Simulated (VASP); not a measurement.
Output of a VASP run:

OUTCAR:
```
 ion  position               nearest neighbor table
   1  0.000  0.000  0.342-   7 2.18   7 2.18   8 2.30   8 2.30   3 3.08   2 3.14   2 3.14   2 3.14
                             2 3.14
   2  0.500  0.500  0.398-   8 2.18   8 2.18   7 2.30   7 2.30  10 2.37  10 2.37   1 3.14   1 3.14
                             1 3.14   1 3.14   3 3.28   3 3.28   3 3.28   3 3.28   4 3.37
   3  0.000  0.000  0.466-   7 2.30   7 2.30  10 2.30  10 2.30   9 2.31   9 2.31   1 3.08   4 3.28
                             4 3.28   4 3.28   4 3.28   2 3.28   2 3.28   2 3.28   2 3.28   5 3.37
   4  0.500  0.500  0.534-  12 2.30  12 2.30   9 2.30   9 2.30  10 2.31  10 2.31   6 3.08   3 3.28
                             3 3.28   3 3.28   3 3.28   5 3.28   5 3.28   5 3.28   5 3.28   2 3.37
   5  0.000  0.000  0.602-  11 2.18  11 2.18  12 2.30  12 2.30   9 2.37   9 2.37   6 3.14   6 3.14
                             6 3.14   6 3.14   4 3.28   4 3.28   4 3.28   4 3.28   3 3.37
   6  0.500  0.500  0.658-  12 2.18  12 2.18  11 2.30  11 2.30   4 3.08   5 3.14   5 3.14   5 3.14
                             5 3.14
   7  0.500  0.000  0.401-   1 2.18   1 2.18   3 2.30   3 2.30   2 2.30   2 2.30
   8  0.000  0.500  0.339-   2 2.18   2 2.18   1 2.30   1 2.30
   9  0.500  0.000  0.532-   4 2.30   4 2.30   3 2.31   3 2.31   5 2.37   5 2.37
  10  0.000  0.500  0.468-   3 2.30   3 2.30   4 2.31   4 2.31   2 2.37   2 2.37
  11  0.500  0.000  0.661-   5 2.18   5 2.18   6 2.30   6 2.30
  12  0.000  0.500  0.599-   6 2.18   6 2.18   4 2.30   4 2.30   5 2.30   5 2.30
  LATTYP: Found a simple orthorhombic cell.
 ALAT       =     3.2496309101
 B/A-ratio  =     1.4142135876
 C/A-ratio  =     7.6317038896
 Subroutine PRICEL returns:
 Original cell was already a primitive cell.
 Subroutine GETGRP returns: Found  8 space group operations
The static configuration has the point symmetry C_2v.
 The point group associated with its full space group is D_2h.
The dynamic configuration has the point symmetry C_2v.
 Subroutine INISYM returns: Found  8 space group operations
 Subroutine IBZKPT returns following result:
 Found     20 irreducible k-points:

 Following reciprocal coordinates:
            Coordinates               Weight
  0.000000  0.000000  0.000000      1.000000
  0.111111  0.000000  0.000000      2.000000
  0.222222  0.000000  0.000000      2.000000
  0.333333  0.000000  0.000000      2.000000
  0.444444  0.000000  0.000000      2.000000
  0.000000  0.166667  0.000000      2.000000
  0.111111  0.166667  0.000000      4.000000
  0.222222  0.166667  0.000000      4.000000
  0.333333  0.166667  0.000000      4.000000
  0.444444  0.166667  0.000000      4.000000
  0.000000  0.333333  0.000000      2.000000
  0.111111  0.333333  0.000000      4.000000
  0.222222  0.333333  0.000000      4.000000
  0.333333  0.333333  0.000000      4.000000
  0.444444  0.333333  0.000000      4.000000
  0.000000  0.500000  0.000000      1.000000
  0.111111  0.500000  0.000000      2.000000
  0.222222  0.500000  0.000000      2.000000
  0.333333  0.500000  0.000000      2.000000
  0.444444  0.500000  0.000000      2.000000
   k-points           NKPTS =     20   k-points in BZ     NKDIM =     20   number of bands    NBANDS=     61
   number of dos      NEDOS =    301   number of ions     NIONS =     12
   total plane-waves  NPLWV =  60480
   dimension x,y,z NGX =    18 NGY =   24 NGZ =  140
   dimension x,y,z NGXF=    36 NGYF=   48 NGZF=  280
   ions per type =               6   6
   PREC   = normal    normal or accurate (medium, high low for compatibility)
   ISTART =      1    job   : 0-new  1-cont  2-samecut
   ICHARG =      0    charge: 1-file 2-atom 10-const
   ISPIN  =      1    spin polarized calculation?
   LNONCOLLINEAR =      F non collinear calculations
   LSORBIT =      F    spin-orbit coupling
   INIWAV =      1    electr: 0-lowe 1-rand  2-diag
   ENCUT  =  450.0 eV  33.07 Ry    5.75 a.u.   5.62  7.95 42.90*2*pi/ulx,y,z
   NELM   =    100;   NELMIN=  4; NELMDL=  0     # of ELM steps
   EDIFF  = 0.1E-05   stopping-criterion for ELM
   LREAL  =      F    real-space projection
   NLSPLINE    = F    spline interpolate recip. space projectors
   LMAXMIX     =    4 max onsite mixed and CHGCAR
   VOSKOWN=      0    Vosko Wilk Nusair interpolation
   EDIFFG = 0.1E-04   stopping-criterion for IOM
   NSW    =      0    number of steps for IOM
   NBLOCK =      1;   KBLOCK =      1    inner block; outer block
   IBRION =     -1    ionic relax: 0-MD 1-quasi-New 2-CG
   NFREE  =      0    steps in history (QN), initial steepest desc. (CG)
...
```

File OSZICAR:
```
       N       E                     dE             d eps       ncg     rms          rms(c)
DAV:   1    -0.117565400170E+03   -0.11757E+03   -0.86457E-05  3012   0.446E-02    0.141E-02
DAV:   2    -0.117565399113E+03    0.10574E-05   -0.15850E-04  3163   0.632E-02    0.104E-02
DAV:   3    -0.117565391311E+03    0.78014E-05   -0.64549E-05  2496   0.368E-02    0.389E-03
DAV:   4    -0.117565391101E+03    0.21001E-06   -0.29714E-06  2190   0.894E-03
   1 F= -.11756539E+03 E0= -.11756486E+03  d E =-.158404E-02
```

**OUTCAR**
```
------------------------ aborting loop because EDIFF is reached ----------------------------------------
  FORCE on cell =-STRESS in cart. coord.  units (eV):
  Direction    XX          YY          ZZ          XY          YZ          ZX
  --------------------------------------------------------------------------------------
  Total        3.3956685     -9.7224422     -1.0838344      0.0000000      0.0000000      0.0000000
  in kB       14.6891695    -42.0578750     -4.6885103      0.0000000      0.0000000      0.0000000
  external PRESSURE =     -10.6857386 kB  Pullay stress =       0.0000000 kB
  volume of cell :      370.37
      direct lattice vectors                 reciprocal lattice vectors
     3.249630910  0.000000000  0.000000000     0.307727255  0.000000000  0.000000000
     0.000000000  4.595672188  0.000000000     0.000000000  0.217596025  0.000000000
     0.000000000  0.000000000 24.800220857     0.000000000  0.000000000  0.040322222
 POSITION                                       TOTAL-FORCE (eV/Angst)
 -----------------------------------------------------------------------------------
      0.00000      0.00000      8.47938         0.000000      0.000000      0.018980
      1.62482      2.29784      9.87295         0.000000      0.000000      0.022658
      0.00000      0.00000     11.55884         0.000000      0.000000     -0.002010
      1.62482      2.29784     13.24138         0.000000      0.000000      0.002010
      0.00000      0.00000     14.92727         0.000000      0.000000     -0.022658
      1.62482      2.29784     16.32084         0.000000      0.000000     -0.018980
      1.62482      0.00000      9.93495         0.000000      0.000000     -0.017937
      0.00000      2.29784      8.41713         0.000000      0.000000      0.029314
      1.62482      0.00000     13.19967         0.000000      0.000000      0.027928
      0.00000      2.29784     11.60055         0.000000      0.000000     -0.027928
      1.62482      0.00000     16.38309         0.000000      0.000000     -0.029314
      0.00000      2.29784     14.86527         0.000000      0.000000      0.017937
 -----------------------------------------------------------------------------------
    total drift:                                0.000000      0.000000     -0.000000
  FREE ENERGIE OF THE ION-ELECTRON SYSTEM (eV)
  ---------------------------------------------------
  free  energy   TOTEN  =      -117.5653911011 eV

  energy  without entropy=     -117.5638070571  energy(sigma->0) =     -117.56486309

 total charge

# of ion       s       p       d       tot
------------------------------------------
    1        2.162   5.992   1.739   9.893
    2        2.171   6.039   1.653   9.863
    3        2.158   6.026   1.661   9.845
    4        2.158   6.026   1.661   9.845
    5        2.171   6.039   1.653   9.863
    6        2.162   5.992   1.739   9.893
    7        1.255   2.458   0.000   3.713
    8        1.266   2.381   0.000   3.647
    9        1.247   2.441   0.000   3.688
   10        1.247   2.441   0.000   3.688
   11        1.266   2.381   0.000   3.647
   12        1.255   2.458   0.000   3.713
--------------------------------------------------
tot         20.516  50.677  10.104  81.297
```
(Selected blocks of OUTCAR.)

File POSCAR:
```
ZrN(110) slab
1
    3.2496309101     0.0000000000     0.0000000000
    0.0000000000     4.5956721879     0.0000000000
    0.0000000000     0.0000000000    24.8002208565
Zr N
6 6
Direct
  0.0000000000   0.0000000000   0.3419074910
  0.5000000000   0.5000000000   0.3980991592
  0.0000000000   0.0000000000   0.4660782778
  0.5000000000   0.5000000000   0.5339217222
  0.0000000000   0.0000000000   0.6019008408
  0.5000000000   0.5000000000   0.6580925090
  0.5000000000   0.0000000000   0.4005994276
  0.0000000000   0.5000000000   0.3393973219
  0.5000000000   0.0000000000   0.5322399091
  0.0000000000   0.5000000000   0.4677600909
  0.5000000000   0.0000000000   0.6606026781
  0.0000000000   0.5000000000   0.5994005724
```

Task: Write an INCAR and KPOINTS that could have produced this output.

Result: One answer among several that fit: the input of the run itself, PBE GGA, plane waves, VASP's PBE PAW potentials (set 64).

**INCAR**
```
! general
SYSTEM =ZrN(110) slab
PREC   =Normal
ENCUT  =450
LREAL  =.FALSE.
LASPH  =.TRUE.

! electronic loop
EDIFF  =1E-6
NELM   =100   ! most electronic steps
NELMIN =4
ALGO   =Normal
LMAXMIX=4

! smearing
ISMEAR =1   ! Methfessel-Paxton
SIGMA  =0.1   ! width (eV)

! functional
GGA    =PE   ! PBE

! output
LWAVE  =.FALSE.
LCHARG =.FALSE.
LORBIT =11
LVHAR  =.TRUE.

! other
LDIPOL =.TRUE.
IDIPOL =3
DIPOL  =0.5 0.5 0.5
```

File KPOINTS:
```
Automatic mesh
0
Gamma
9 6 1
0 0 0
```

POTCAR, in this order: Zr_sv N (PBE.64 set). Program: vasp_std. Read from the step before: WAVECAR.

At this cut-off the stress carries a Pulay error, which pulls relaxed volumes low.

The cell is a thin slab with vacuum, built from ZrN (rock salt): (110) face.
